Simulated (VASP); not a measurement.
# LaSb in VASP 6.6.1, single-point calculation

INCAR

```
LREAL = .FALSE.
PREC = Accurate
ALGO = Normal
ENCUT = 520
LWAVE = .FALSE.
SIGMA = 0.02
NELM = 57
NSW = 0
ISIF = 2
ISMEAR = -1
LASPH = .TRUE.
EDIFF = 1E-7
IBRION = -1
LCHARG = .FALSE.
GGA = PE
NBANDS = 15
```

KPOINTS

```
KPOINTS created by Atomic Simulation Environment
0
Gamma
6 6 6
0 0 0
```

POSCAR

```
La Sb
 1.0000000000000000
     0.0000000000000000    3.7398988514000000    3.4180170750999999
     3.7398988514000000    0.0000000000000000    3.4180170750999999
     3.7398988514000000    3.7398988514000000    0.0000000000000000
 La  Sb
   1   1
Cartesian
  0.0000000000000000  0.0000000000000000  0.0000000000000000
  1.8699494256999998  1.8699494256999998  1.7090085375499997
```

The recommended PBE PAW datasets give the neutral cell 16 valence electrons.

Command

```
mpirun -np 1 vasp_std
```

Q: How does this run end, and what does it give?

A: It converged. Results: gap between bands v and c on the k mesh 1.20 eV; least direct gap on the k mesh 1.20 eV; pressure 0.1 GPa. Band v is the last that the valence electrons fill when counted band by band, and c is the next.

OSZICAR

```
N       E                     dE             d eps       ncg     rms          rms(c)
DAV:   1     0.139671438067E+03    0.13967E+03   -0.51474E+03   900   0.108E+03
DAV:   2     0.549274405340E+01   -0.13418E+03   -0.12554E+03  1224   0.175E+02
DAV:   3    -0.986078110789E+01   -0.15354E+02   -0.15089E+02  1292   0.101E+02
DAV:   4    -0.108416199242E+02   -0.98084E+00   -0.97874E+00  1694   0.207E+01
DAV:   5    -0.108639021334E+02   -0.22282E-01   -0.22269E-01  1147   0.318E+00    0.365E+00
DAV:   6    -0.105191420150E+02    0.34476E+00   -0.73186E-01  1231   0.342E+00    0.230E+00
DAV:   7    -0.104802032941E+02    0.38939E-01   -0.48354E-01  1480   0.317E+00    0.110E+00
DAV:   8    -0.104926787075E+02   -0.12475E-01   -0.10602E-01  1721   0.254E+00    0.300E-01
DAV:   9    -0.104907387889E+02    0.19399E-02   -0.18657E-02  1699   0.100E+00    0.159E-01
DAV:  10    -0.104912415608E+02   -0.50277E-03   -0.15019E-03  1544   0.338E-01    0.627E-02
DAV:  11    -0.104913847877E+02   -0.14323E-03   -0.38401E-04  1482   0.161E-01    0.321E-02
DAV:  12    -0.104914532960E+02   -0.68508E-04   -0.14599E-04  1294   0.869E-02    0.102E-02
DAV:  13    -0.104914587407E+02   -0.54446E-05   -0.26140E-05  1479   0.225E-02    0.375E-03
DAV:  14    -0.104914588572E+02   -0.11656E-06   -0.22542E-06  1582   0.126E-02    0.165E-03
DAV:  15    -0.104914590342E+02   -0.17691E-06   -0.14498E-07  1079   0.235E-03    0.702E-04
DAV:  16    -0.104914590494E+02   -0.15206E-07   -0.15242E-07  1223   0.239E-03
   1 F= -.10491459E+02 E0= -.10491459E+02  d E =-.740718E-11
```

On sound settings PBE gives a gap of 1.20 eV on its mesh and a pressure of 0.1 GPa for the intended cell.

Timing: the VASP run behind this (2 atoms in its input) needed 27 s of wall time on one MPI rank of Intel Xeon 6975P-C. The host was shared with other jobs.
